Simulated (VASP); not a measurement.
Calculation: PBE GGA, VASP's PBE PAW potentials (set 64) (plane waves; VASP).

The input files of a VASP run:

File POSCAR:
```
VN
1
    0.0000000000     2.1114000000     2.1114000000
    2.1114000000     0.0000000000     2.1114000000
    2.1114000000     2.1114000000     0.0000000000
V N
1 1
Direct
  0.0000000000   0.0000000000   0.0000000000
  0.5000000000   0.5000000000   0.5000000000
```

### KPOINTS
```
Automatic mesh
0
Gamma
13 13 13
0 0 0
```

### INCAR
```
# general
SYSTEM =VN
PREC   =Accurate
ENCUT  =520
LREAL  =.FALSE.
LASPH  =.TRUE.

# electronic loop
EDIFF  =1E-6
NELM   =100
ALGO   =Normal
LMAXMIX=4

# smearing
ISMEAR =1
SIGMA  =0.1

# functional
GGA    =PE

# ions
ISIF   =2

# output
LWAVE  =.FALSE.
LCHARG =.FALSE.
```

POTCAR, in this order: V_sv N (PBE.64 set). Program: vasp_std.

Output

### OUTCAR
```
 ion  position               nearest neighbor table
   1  0.000  0.000  0.000-   2 2.11   2 2.11   2 2.11   2 2.11   2 2.11   2 2.11
   2  0.500  0.500  0.500-   1 2.11   1 2.11   1 2.11   1 2.11   1 2.11   1 2.11
  LATTYP: Found a face centered cubic cell.
 ALAT       =     4.2228000000
 Subroutine PRICEL returns:
 Original cell was already a primitive cell.
 Subroutine GETGRP returns: Found 48 space group operations
The static configuration has the point symmetry O_h .
The dynamic configuration has the point symmetry O_h .
 Subroutine INISYM returns: Found 48 space group operations
 Subroutine IBZKPT returns following result:
 Found     84 irreducible k-points:

 Following reciprocal coordinates:
            Coordinates               Weight
  0.000000  0.000000  0.000000      1.000000
  0.076923  0.000000  0.000000      8.000000
  0.153846  0.000000  0.000000      8.000000
  0.230769  0.000000  0.000000      8.000000
  0.307692  0.000000  0.000000      8.000000
  0.384615  0.000000  0.000000      8.000000
  0.461538  0.000000  0.000000      8.000000
  0.076923  0.076923  0.000000      6.000000
  0.153846  0.076923  0.000000     24.000000
...
```

**OSZICAR**
```
       N       E                     dE             d eps       ncg     rms          rms(c)
DAV:   1     0.148797338646E+03    0.14880E+03   -0.10106E+04  2192   0.156E+03
DAV:   2    -0.164883826201E+02   -0.16529E+03   -0.16010E+03  2377   0.424E+02
DAV:   3    -0.245067054331E+02   -0.80183E+01   -0.79163E+01  2447   0.939E+01
DAV:   4    -0.246351769050E+02   -0.12847E+00   -0.12828E+00  2512   0.113E+01
DAV:   5    -0.246370655045E+02   -0.18886E-02   -0.18887E-02  2468   0.118E+00    0.262E+01
DAV:   6    -0.206722470293E+02    0.39648E+01   -0.35195E+01  2744   0.723E+01    0.110E+01
DAV:   7    -0.194060364804E+02    0.12662E+01   -0.10830E+01  2569   0.395E+01    0.844E+00
DAV:   8    -0.192217594650E+02    0.18428E+00   -0.79697E-01  2339   0.129E+01    0.156E+00
DAV:   9    -0.192186626133E+02    0.30969E-02   -0.28507E-02  2319   0.194E+00    0.484E-01
DAV:  10    -0.192159787365E+02    0.26839E-02   -0.52311E-03  2950   0.105E+00    0.328E-01
DAV:  11    -0.192154600421E+02    0.51869E-03   -0.43958E-03  2214   0.931E-01    0.173E-01
DAV:  12    -0.192153751257E+02    0.84916E-04   -0.20914E-04  2184   0.219E-01    0.870E-02
DAV:  13    -0.192153514138E+02    0.23712E-04   -0.79667E-05  2264   0.124E-01    0.142E-02
DAV:  14    -0.192153512437E+02    0.17003E-06   -0.23520E-06  1672   0.189E-02
   1 F= -.19215351E+02 E0= -.19215730E+02  d E =0.113622E-02
```

**OUTCAR**
```
------------------------ aborting loop because EDIFF is reached ----------------------------------------
  FORCE on cell =-STRESS in cart. coord.  units (eV):
  Direction    XX          YY          ZZ          XY          YZ          ZX
  --------------------------------------------------------------------------------------
  Total       -2.3429474     -2.3429474     -2.3429474      0.0000000     -0.0000000      0.0000000
  in kB     -199.4029490   -199.4029490   -199.4029490      0.0000000     -0.0000000      0.0000000
  external PRESSURE =    -199.4029490 kB  Pullay stress =       0.0000000 kB
  volume of cell :       18.83
      direct lattice vectors                 reciprocal lattice vectors
     0.000000000  2.111400000  2.111400000    -0.236809700  0.236809700  0.236809700
     2.111400000  0.000000000  2.111400000     0.236809700 -0.236809700  0.236809700
     2.111400000  2.111400000  0.000000000     0.236809700  0.236809700 -0.236809700
  FREE ENERGIE OF THE ION-ELECTRON SYSTEM (eV)
  ---------------------------------------------------
  free  energy   TOTEN  =       -19.2153512437 eV

  energy  without entropy=      -19.2164874674  energy(sigma->0) =      -19.21572998
```
(Selected blocks of OUTCAR.)

**OUTCAR**
```
 val. band max:       10.8256690552   @ k =   0.2308   0.2308   0.0000

 cond. band min:      10.8724014816   @ k =   0.3077   0.1538   0.0769


 Fermi energy:        10.8710235619

 k-point     1 :       0.0000    0.0000    0.0000
  band No.  band energies     occupation
      1     -54.5554      2.00000
      2     -28.2222      2.00000
      3     -28.2222      2.00000
      4     -28.2222      2.00000
      5      -6.5165      2.00000
      6       8.8091      2.00000
      7       8.8091      2.00000
      8       8.8091      2.00000
      9       9.5084      2.00000
     10       9.5084      2.00000
     11       9.5084      2.00000
     12      10.4582      2.00000
     13      10.4582      2.00000

 k-point     2 :       0.0769    0.0000    0.0000
  band No.  band energies     occupation
      1     -54.5524      2.00000
      2     -28.2441      2.00000
      3     -28.2243      2.00000
      4     -28.2243      2.00000
      5      -6.4085      2.00000
      6       8.0580      2.00000
      7       8.2235      2.00000
      8       8.2235      2.00000
      9       9.6678      2.00000
     10       9.6678      2.00000
     11       9.9267      2.00000
     12      11.0464     -0.03252
     13      11.0464     -0.03252

 k-point     3 :       0.1538    0.0000    0.0000
  band No.  band energies     occupation
      1     -54.5441      2.00000
      2     -28.3042      2.00000
      3     -28.2302      2.00000
      4     -28.2302      2.00000
      5      -6.0976      2.00000
      6       6.8139      2.00000
      7       7.3475      2.00000
      8       7.3475      2.00000
      9       9.9415      2.00000
     10       9.9415      2.00000
     11      10.3613      2.00000
     12      12.1099     -0.00000
     13      12.1099     -0.00000

 k-point     4 :       0.2308    0.0000    0.0000
  band No.  band energies     occupation
      1     -54.5325      2.00000
      2     -28.3881      2.00000
      3     -28.2385      2.00000
...
```

The compound is VN in the rock salt structure, which distorts at low temperature. The cell was not relaxed at this level. The run is not spin-polarised, so no magnetic state was tried. VASP warned that the highest band is occupied, so more bands are needed.
